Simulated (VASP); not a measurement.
OSZICAR of a VASP run on Pt (fcc):

File OSZICAR:
```
       N       E                     dE             d eps       ncg     rms           ort
DAV:   1     0.549503622117E+02    0.54950E+02   -0.45118E+03  4608   0.897E+02
DAV:   2    -0.238264924346E+01   -0.57333E+02   -0.54902E+02  4608   0.227E+02
DAV:   3    -0.623924259734E+01   -0.38566E+01   -0.37449E+01  4608   0.593E+01
DAV:   4    -0.639626128508E+01   -0.15702E+00   -0.15620E+00  4608   0.122E+01
DAV:   5    -0.640281502229E+01   -0.65537E-02   -0.65432E-02  4608   0.241E+00
SDA:   6    -0.568419720743E+01    0.71862E+00   -0.43913E+00  4608   0.110E+01   0.000E+00
DMP:   7    -0.597398995412E+01   -0.28979E+00   -0.10581E+00  4608   0.131E+00   0.351E+00
DMP:   8    -0.601013600657E+01   -0.36146E-01   -0.95436E-02  4608   0.567E-01  -0.860E-01
DMP:   9    -0.601527481920E+01   -0.51388E-02   -0.24613E-01  4608   0.608E-01   0.184E-02
DMP:  10    -0.603189078817E+01   -0.16616E-01   -0.65106E-02  4608   0.802E-02   0.216E-01
DMP:  11    -0.603407777468E+01   -0.21870E-02    0.26379E-03  4608   0.137E-02  -0.531E-02
DMP:  12    -0.603359238090E+01    0.48539E-03   -0.97365E-03  4608   0.311E-02  -0.176E-02
DMP:  13    -0.603429278772E+01   -0.70041E-03   -0.44167E-03  4608   0.700E-03   0.106E-02
DMP:  14    -0.603449511750E+01   -0.20233E-03   -0.10588E-04  4608   0.656E-04  -0.102E-03
DMP:  15    -0.603448048809E+01    0.14629E-04   -0.50652E-04  4608   0.166E-03  -0.103E-03
DMP:  16    -0.603451962896E+01   -0.39141E-04   -0.32153E-04  4608   0.537E-04   0.699E-04
DMP:  17    -0.603453692965E+01   -0.17301E-04   -0.20101E-05  4608   0.208E-05   0.772E-05
DMP:  18    -0.603453621421E+01    0.71544E-06   -0.14541E-05  4608   0.672E-05  -0.807E-05
DMP:  19    -0.603453740402E+01   -0.11898E-05   -0.15834E-05  4608   0.322E-05   0.194E-05
DMP:  20    -0.603453840165E+01   -0.99763E-06   -0.14315E-06  4608   0.161E-06   0.515E-06
   1 F= -.60345384E+01 E0= -.60347005E+01  d E =0.486269E-03
```

Problem. Which electronic solver shows in the log?

Solution. It is blocked Davidson (ALGO = Normal, or the opening steps of other solvers) and then steepest descent (the opening step of the all-band solvers) and then damped velocity friction (ALGO = Damped). The INCAR had ALGO = Damped.

Problem. Can the final energy be trusted as converged?

Solution. The run converged. It stopped with EDIFF = 1E-6, NELM = 100 (PBE GGA, plane waves, VASP's PBE PAW potentials (set 64)).

The compound is Pt in the fcc structure. The cell was not relaxed at this level: it is strained from cubic to face-centred orthorhombic, with one atom in the primitive cell. The run is one of a series of settings (ALGO = Damped against the base run), some of them coarse on purpose.
